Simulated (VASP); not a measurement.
Computed with PBE GGA, VASP's PBE PAW potentials (set 64) (plane waves; VASP).

The input files of a VASP run:

KPOINTS:
```
Automatic mesh
0
Gamma
6 6 6
0 0 0
```

File POSCAR:
```
PbF2
4.239690
  0.0000000000   0.7171585658   0.6969101514
  0.6971127606   0.0000000000   0.6969101514
  0.6971127606   0.7171585658   0.0000000000
Pb F
1 2
direct
  0.0000000000   0.0000000000   0.0000000000
  0.2500000000   0.2500000000   0.2500000000
  0.7403290000   0.7596710000   0.7596710000
```

### INCAR
```
ALGO = Normal
EDIFF = 1E-6
ENCUT = 520
GGA = PE
ISIF = 2
ISMEAR = 0
LASPH = .TRUE.
LCHARG = .FALSE.
LMAXMIX = 4
LREAL = .FALSE.
LWAVE = .FALSE.
NELM = 100
PREC = Accurate
SIGMA = 0.05
SYSTEM = PbF2
```

POTCAR, in this order: Pb_d F (PBE.64 set). Program: vasp_std.

Output

File OSZICAR:
```
       N       E                     dE             d eps       ncg     rms          rms(c)
DAV:   1     0.306162067330E+03    0.30616E+03   -0.15068E+04  2456   0.178E+03
DAV:   2     0.114218247681E+02   -0.29474E+03   -0.28340E+03  2816   0.457E+02
DAV:   3    -0.154883968635E+02   -0.26910E+02   -0.26644E+02  2858   0.155E+02
DAV:   4    -0.162911347776E+02   -0.80274E+00   -0.80167E+00  2624   0.276E+01
DAV:   5    -0.163183808214E+02   -0.27246E-01   -0.27245E-01  2870   0.521E+00    0.804E+00
DAV:   6    -0.143510807552E+02    0.19673E+01   -0.10512E+01  3114   0.271E+01    0.274E+00
DAV:   7    -0.143440684031E+02    0.70124E-02   -0.46034E-01  2470   0.466E+00    0.156E+00
DAV:   8    -0.143394473800E+02    0.46210E-02   -0.10254E-01  2466   0.396E+00    0.487E-01
DAV:   9    -0.143370953582E+02    0.23520E-02   -0.19772E-02  2740   0.108E+00    0.101E-01
DAV:  10    -0.143382594279E+02   -0.11641E-02   -0.15590E-03  2454   0.430E-01    0.278E-02
DAV:  11    -0.143382502554E+02    0.91725E-05   -0.10936E-04  2624   0.108E-01    0.115E-02
DAV:  12    -0.143382606598E+02   -0.10404E-04   -0.45428E-05  2746   0.718E-02    0.998E-03
DAV:  13    -0.143382591261E+02    0.15337E-05   -0.13687E-05  2690   0.413E-02    0.143E-03
DAV:  14    -0.143382591941E+02   -0.68033E-07   -0.57441E-07  1534   0.651E-03
   1 F= -.14338259E+02 E0= -.14338259E+02  d E =-.326193E-13
```

OUTCAR:
```
------------------------ aborting loop because EDIFF is reached ----------------------------------------
  FORCE on cell =-STRESS in cart. coord.  units (eV):
  Direction    XX          YY          ZZ          XY          YZ          ZX
  --------------------------------------------------------------------------------------
  Total        0.5082982     -0.0062359      0.5022850      0.0000000      0.1448891      0.0000000
  in kB       15.3356386     -0.1881399     15.1542171      0.0000000      4.3713833      0.0000000
  external PRESSURE =      10.1005719 kB  Pullay stress =       0.0000000 kB
  volume of cell :       53.10
      direct lattice vectors                 reciprocal lattice vectors
     0.000000000  3.040530000  2.954683000    -0.169173708  0.164445015  0.169222891
     2.955542000  0.000000000  2.954683000     0.169173708 -0.164445015  0.169222891
     2.955542000  3.040530000  0.000000000     0.169173708  0.164445015 -0.169222891
 POSITION                                       TOTAL-FORCE (eV/Angst)
 -----------------------------------------------------------------------------------
      0.00000      0.00000      0.00000         0.040217      0.000000      0.000000
      1.47777      1.52026      1.47734         0.104066     -0.000000     -0.000000
      4.49048      4.56079      4.43202        -0.144283      0.000000      0.000000
 -----------------------------------------------------------------------------------
    total drift:                                0.000416     -0.000001     -0.000002
  FREE ENERGIE OF THE ION-ELECTRON SYSTEM (eV)
  ---------------------------------------------------
  free  energy   TOTEN  =       -14.3382591941 eV

  energy  without entropy=      -14.3382591941  energy(sigma->0) =      -14.33825919
```
(Selected blocks of OUTCAR.)

### OUTCAR
```
 val. band max:        1.6785766514   @ k =   0.5000  -0.1667   0.3333

 cond. band min:       6.0279445354   @ k =   0.5000   0.5000   0.0000


 Fermi energy:         1.9231466358

 k-point     1 :       0.0000    0.0000    0.0000
  band No.  band energies     occupation
      1     -19.2886      2.00000
      2     -18.6988      2.00000
      3     -12.7840      2.00000
      4     -12.7633      2.00000
      5     -12.7629      2.00000
      6     -12.7256      2.00000
      7     -12.7164      2.00000
      8      -2.9987      2.00000
      9      -0.7160      2.00000
     10      -0.7150      2.00000
     11      -0.6612      2.00000
     12      -0.3403      2.00000
     13      -0.1344      2.00000
     14      -0.1319      2.00000
     15       8.3240      0.00000
     16       8.3583      0.00000
     17       8.5411      0.00000
     18      12.2351      0.00000

 k-point     2 :       0.1667   -0.0000    0.0000
  band No.  band energies     occupation
      1     -19.2383      2.00000
      2     -18.7441      2.00000
      3     -12.7710      2.00000
      4     -12.7575      2.00000
      5     -12.7243      2.00000
      6     -12.7175      2.00000
      7     -12.7111      2.00000
      8      -3.4039      2.00000
      9      -0.8886      2.00000
     10      -0.7666      2.00000
     11      -0.7258      2.00000
     12      -0.2818      2.00000
     13      -0.1802      2.00000
     14       0.4076      2.00000
     15       7.6519      0.00000
     16       8.5358      0.00000
     17       8.6580      0.00000
     18      13.6055      0.00000

 k-point     3 :      -0.0000    0.1667    0.0000
  band No.  band energies     occupation
      1     -19.2400      2.00000
      2     -18.7426      2.00000
      3     -12.7678      2.00000
      4     -12.7536      2.00000
      5     -12.7292      2.00000
      6     -12.7182      2.00000
      7     -12.7149      2.00000
      8      -3.3636      2.00000
      9      -0.8717      2.00000
...
```

Unless said otherwise, spin-orbit coupling is left out, though it shifts the bands of the heavy elements here.

The compound is PbF2 in the fluorite structure, the β form. The cell was not relaxed at this level, atoms are displaced from their ideal sites.
